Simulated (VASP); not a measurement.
Method: PBE GGA, VASP's PBE PAW potentials (set 64) (plane waves; VASP).

Input for VASP

**KPOINTS**
```
Automatic
0
Gamma
 4 4 4
0 0 0
```

**POSCAR**
```
KI
1.0
  0.0000000000   3.5424350000   3.5424350000
  3.5424350000   0.0000000000   3.5424350000
  3.5424350000   3.5424350000   0.0000000000
K I
1 1
Direct
 -0.0003540000  -0.0017200000   0.0001060000
  0.5003540000   0.5017200000   0.4998940000
```

**INCAR**
```
SYSTEM = KI
PREC = Accurate; ENCUT = 300; LREAL = .FALSE.
LASPH = .TRUE.
EDIFF = 1E-6; NELM = 100; ALGO = Normal
LMAXMIX = 4
ISMEAR = 0; SIGMA = 0.01
GGA = PE
ISIF = 2
LWAVE = .FALSE.; LCHARG = .FALSE.
```

POTCAR, in this order: K_sv I (PBE.64 set). Program: vasp_std.

Output of the run:

### OSZICAR
```
       N       E                     dE             d eps       ncg     rms          rms(c)
DAV:   1     0.668515231128E+02    0.66852E+02   -0.49040E+03   880   0.738E+02
DAV:   2    -0.174735654432E+01   -0.68599E+02   -0.65319E+02  1104   0.196E+02
DAV:   3    -0.546665947977E+01   -0.37193E+01   -0.37084E+01  1120   0.436E+01
DAV:   4    -0.563845018825E+01   -0.17179E+00   -0.17169E+00  1432   0.887E+00
DAV:   5    -0.563995306350E+01   -0.15029E-02   -0.15029E-02  1156   0.823E-01    0.319E+00
DAV:   6    -0.555554916138E+01    0.84404E-01   -0.12529E-01  1032   0.218E+00    0.228E+00
DAV:   7    -0.555122359532E+01    0.43256E-02   -0.13834E-01  1076   0.205E+00    0.796E-01
DAV:   8    -0.555646349217E+01   -0.52399E-02   -0.15020E-02  1056   0.834E-01    0.995E-02
DAV:   9    -0.555698109096E+01   -0.51760E-03   -0.87223E-04  1108   0.195E-01    0.758E-02
DAV:  10    -0.555721674298E+01   -0.23565E-03   -0.22796E-04   944   0.983E-02    0.196E-02
DAV:  11    -0.555723817874E+01   -0.21436E-04   -0.37610E-05  1072   0.368E-02    0.105E-02
DAV:  12    -0.555723925532E+01   -0.10766E-05   -0.44078E-06  1028   0.168E-02    0.102E-02
DAV:  13    -0.555723964437E+01   -0.38905E-06   -0.87933E-07   760   0.639E-03
   1 F= -.55572396E+01 E0= -.55572396E+01  d E =-.171051E-80
```

### OUTCAR
```
------------------------ aborting loop because EDIFF is reached ----------------------------------------
  FORCE on cell =-STRESS in cart. coord.  units (eV):
  Direction    XX          YY          ZZ          XY          YZ          ZX
  --------------------------------------------------------------------------------------
  Total        0.2242846      0.2232476      0.2249749     -0.0000402     -0.0000495     -0.0002964
  in kB        4.0417957      4.0231078      4.0542363     -0.0007236     -0.0008915     -0.0053412
  external PRESSURE =       4.0397132 kB  Pullay stress =       0.0000000 kB
  volume of cell :       88.91
      direct lattice vectors                 reciprocal lattice vectors
     0.000000000  3.542435000  3.542435000    -0.141145850  0.141145850  0.141145850
     3.542435000  0.000000000  3.542435000     0.141145850 -0.141145850  0.141145850
     3.542435000  3.542435000  0.000000000     0.141145850  0.141145850 -0.141145850
  FREE ENERGIE OF THE ION-ELECTRON SYSTEM (eV)
  ---------------------------------------------------
  free  energy   TOTEN  =        -5.5572396444 eV

  energy  without entropy=       -5.5572396444  energy(sigma->0) =       -5.55723964
```
(Selected blocks of OUTCAR.)

At this cut-off the stress carries a Pulay error, which pulls relaxed volumes low.

The structure comes from a computed database's KI entry; how it stands against other phases isn't given here. The cell was not relaxed at this level, atoms are displaced from their ideal sites. The run is one of a series of settings (GGA = PE, KPOINTS 4×4×4 Γ-centred mesh against the base run), some of them coarse on purpose.
